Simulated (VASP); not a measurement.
Computed with PBE GGA, VASP's PBE PAW potentials (set 64) (plane waves; VASP).

Input for VASP

INCAR:
```
SYSTEM = Ba
PREC = Accurate
ENCUT = 500
EDIFF = 1E-6
NELM = 100
ALGO = Normal
LREAL = .FALSE.
LASPH = .TRUE.
ISMEAR = 1
SIGMA = 0.1
GGA = PE
LMAXMIX = 4
LWAVE = .FALSE.
LCHARG = .FALSE.
IBRION = 2
ISIF = 3
NSW = 40
EDIFFG = -0.02
PSTRESS = 300
```

File KPOINTS:
```
K-points
0
gamma
14 14 14
0 0 0
```

**POSCAR**
```
Ba
1
   -1.8643929779     1.8643929779     1.8643929779
    1.8643929779    -1.8643929779     1.8643929779
    1.8643929779     1.8643929779    -1.8643929779
Ba
1
Direct
  0.0000000000   0.0000000000   0.0000000000
```

POTCAR, in this order: Ba_sv (PBE.64 set). Program: vasp_std.

The run wrote:

**OUTCAR**
```
 ion  position               nearest neighbor table
   1  0.000  0.000  0.000-
  LATTYP: Found a body centered cubic cell.
 ALAT       =     3.7287859558
 Subroutine PRICEL returns:
 Original cell was already a primitive cell.
 Subroutine GETGRP returns: Found 48 space group operations
The static configuration has the point symmetry O_h .
The dynamic configuration has the point symmetry O_h .
 Subroutine INISYM returns: Found 48 space group operations
 Subroutine IBZKPT returns following result:
 Found    104 irreducible k-points:

 Following reciprocal coordinates:
            Coordinates               Weight
  0.000000  0.000000  0.000000      1.000000
  0.071429  0.000000  0.000000     12.000000
  0.142857  0.000000  0.000000     12.000000
  0.214286  0.000000  0.000000     12.000000
  0.285714  0.000000  0.000000     12.000000
  0.357143  0.000000  0.000000     12.000000
  0.428571  0.000000  0.000000     12.000000
  0.500000  0.000000  0.000000      6.000000
  0.071429  0.071429  0.000000     24.000000
  0.142857  0.071429 -0.000000     48.000000
  0.214286  0.071429  0.000000     48.000000
  0.285714  0.071429  0.000000     48.000000
  0.357143  0.071429  0.000000     48.000000
  0.428571  0.071429  0.000000     48.000000
  0.142857  0.142857  0.000000     24.000000
  0.214286  0.142857 -0.000000     48.000000
  0.285714  0.142857 -0.000000     48.000000
  0.357143  0.142857 -0.000000     48.000000
  0.428571  0.142857 -0.000000     24.000000
  0.214286  0.214286  0.000000     24.000000
  0.285714  0.214286 -0.000000     48.000000
  0.357143  0.214286  0.000000     48.000000
  0.285714  0.285714  0.000000     24.000000
  0.357143  0.285714  0.000000     24.000000
  0.071429  0.071429  0.071429      8.000000
...
```

File OSZICAR:
```
       N       E                     dE             d eps       ncg     rms          rms(c)
DAV:   1     0.444780401953E+02    0.44478E+02   -0.52914E+03  1872   0.100E+03
DAV:   2     0.504767731170E+00   -0.43973E+02   -0.42864E+02  2520   0.162E+02
DAV:   3    -0.293405869032E+00   -0.79817E+00   -0.79157E+00  2212   0.221E+01
DAV:   4    -0.302647609380E+00   -0.92417E-02   -0.92167E-02  2602   0.213E+00
DAV:   5    -0.302753934613E+00   -0.10633E-03   -0.10626E-03  2303   0.161E-01    0.986E+00
DAV:   6    -0.125123013119E+00    0.17763E+00   -0.17809E-01  2189   0.333E+00    0.517E+00
DAV:   7    -0.606223394070E-01    0.64501E-01   -0.18414E-01  2558   0.332E+00    0.336E-01
DAV:   8    -0.603831595452E-01    0.23918E-03   -0.24824E-03  2359   0.459E-01    0.140E-01
DAV:   9    -0.604370607897E-01   -0.53901E-04   -0.77788E-05  2895   0.597E-02    0.277E-02
DAV:  10    -0.604299907092E-01    0.70701E-05   -0.10982E-05  1983   0.497E-02    0.577E-03
DAV:  11    -0.604306342759E-01   -0.64357E-06   -0.10280E-07  1077   0.289E-03
   1 F= 0.47933824E+01 E0= 0.47938290E+01  d E =0.479338E+01
       N       E                     dE             d eps       ncg     rms          rms(c)
DAV:   1    -0.132880579289E+00   -0.72451E-01   -0.27210E-01  1875   0.433E+00    0.719E-01
DAV:   2    -0.124986597178E+00    0.78940E-02   -0.13862E-02  1950   0.110E+00    0.282E-01
DAV:   3    -0.122697056285E+00    0.22895E-02   -0.10101E-02  2365   0.743E-01    0.979E-02
DAV:   4    -0.122769566657E+00   -0.72510E-04   -0.14533E-04  1954   0.116E-01    0.415E-02
DAV:   5    -0.122818672013E+00   -0.49105E-04   -0.72359E-05  2726   0.534E-02    0.136E-02
DAV:   6    -0.122819582003E+00   -0.90999E-06   -0.13024E-06  1538   0.125E-02
   2 F= 0.47929899E+01 E0= 0.47932993E+01  d E =-.392496E-03
       N       E                     dE             d eps       ncg     rms          rms(c)
DAV:   1    -0.107826667380E+00    0.14992E-01   -0.17252E-02  1877   0.109E+00    0.181E-01
DAV:   2    -0.107320768894E+00    0.50590E-03   -0.86465E-04  1949   0.275E-01    0.694E-02
DAV:   3    -0.107179412007E+00    0.14136E-03   -0.62287E-04  2401   0.184E-01    0.252E-02
DAV:   4    -0.107187139195E+00   -0.77272E-05   -0.82794E-06  1940   0.272E-02    0.111E-02
DAV:   5    -0.107193873142E+00   -0.67339E-05   -0.51560E-06  2549   0.148E-02    0.348E-03
DAV:   6    -0.107194723140E+00   -0.85000E-06   -0.23875E-07   948   0.625E-03
   3 F= 0.47929349E+01 E0= 0.47932878E+01  d E =-.447403E-03
```

File OUTCAR:
```
------------------------ aborting loop because EDIFF is reached ----------------------------------------
  FORCE on cell =-STRESS in cart. coord.  units (eV):
  Direction    XX          YY          ZZ          XY          YZ          ZX
  --------------------------------------------------------------------------------------
  Total        4.9020968      4.9020968      4.9020968      0.0000000      0.0000000      0.0000000
  in kB      300.1204337    300.1204337    300.1204337      0.0000000      0.0000000      0.0000000
  external PRESSURE =       0.1204337 kB  Pullay stress =     300.0000000 kB
  volume of cell :       26.17
      direct lattice vectors                 reciprocal lattice vectors
    -1.870304432  1.870304432  1.870304432     0.000000000  0.267336157  0.267336157
     1.870304432 -1.870304432  1.870304432     0.267336157  0.000000000  0.267336157
     1.870304432  1.870304432 -1.870304432     0.267336157  0.267336157  0.000000000
 POSITION                                       TOTAL-FORCE (eV/Angst)
 -----------------------------------------------------------------------------------
     -0.00000      0.00000      0.00000        -0.000000      0.000000     -0.000000
 -----------------------------------------------------------------------------------
    total drift:                               -0.000000     -0.000000      0.000000
  FREE ENERGIE OF THE ION-ELECTRON SYSTEM (eV)
  ---------------------------------------------------
  free  energy   TOTEN  =        -0.1071947231 eV

  energy  without entropy=       -0.1061360494  energy(sigma->0) =       -0.10684183
  enthalpy is  TOTEN    =         4.7929349483 eV   P V=        4.9001296715

 reached required accuracy - stopping structural energy minimisation
```
(Selected blocks of OUTCAR.)

CONTCAR:
```
Ba
   1.00000000000000
    -1.8703044323187505    1.8703044323187505    1.8703044323187505
     1.8703044323187505   -1.8703044323187505    1.8703044323187505
     1.8703044323187505    1.8703044323187505   -1.8703044323187505
  Ba
     1
Direct
     0.0000000000000000    0.0000000000000000    0.0000000000000000
```

**OUTCAR**
```
 val. band max:        6.2098393090   @ k =   0.3571   0.0714   0.0714

 cond. band min:       6.2206746368   @ k =   0.3571   0.0000   0.0000


 Fermi energy:         6.2116688878

 k-point     1 :       0.0000    0.0000    0.0000
  band No.  band energies     occupation
      1     -23.0252      2.00000
      2      -5.4183      2.00000
      3      -5.4183      2.00000
      4      -5.4183      2.00000
      5       4.8599      2.00000
      6       8.6467      0.00000
      7       8.6467      0.00000
      8       8.6467      0.00000
      9      11.7234      0.00000

 k-point     2 :       0.0714    0.0000    0.0000
  band No.  band energies     occupation
      1     -22.9771      2.00000
      2      -5.7203      2.00000
      3      -5.5017      2.00000
      4      -5.4266      2.00000
      5       5.1749      2.00000
      6       8.4141      0.00000
      7       8.5782      0.00000
      8       8.9393      0.00000
      9      11.2308      0.00000

 k-point     3 :       0.1429    0.0000    0.0000
  band No.  band energies     occupation
      1     -22.8389      2.00000
      2      -6.4907      2.00000
      3      -5.7251      2.00000
      4      -5.4501      2.00000
      5       5.7992      2.00000
      6       7.8632     -0.00000
      7       8.4102      0.00000
      8       9.7879      0.00000
      9      10.8460      0.00000

 k-point     4 :       0.2143    0.0000    0.0000
  band No.  band energies     occupation
      1     -22.6293      2.00000
      2      -7.4704      2.00000
      3      -6.0242      2.00000
      4      -5.4848      2.00000
      5       5.8323      2.00000
      6       7.2296     -0.00000
      7       8.8280      0.00000
      8      11.1205      0.00000
      9      11.1744      0.00000

 k-point     5 :       0.2857    0.0000    0.0000
  band No.  band energies     occupation
      1     -22.3808      2.00000
      2      -8.4438      2.00000
      3      -6.3292      2.00000
...
```

Unless said otherwise, spin-orbit coupling is left out, though it shifts the bands of the heavy elements here.

The crystal is Ba in the bcc structure. This run relaxes it under an external pressure of 30 GPa. Real barium leaves bcc for other structures at much lower pressure, so bcc is a hypothetical phase here. Symmetry was kept, so distortions that lower it aren't found.
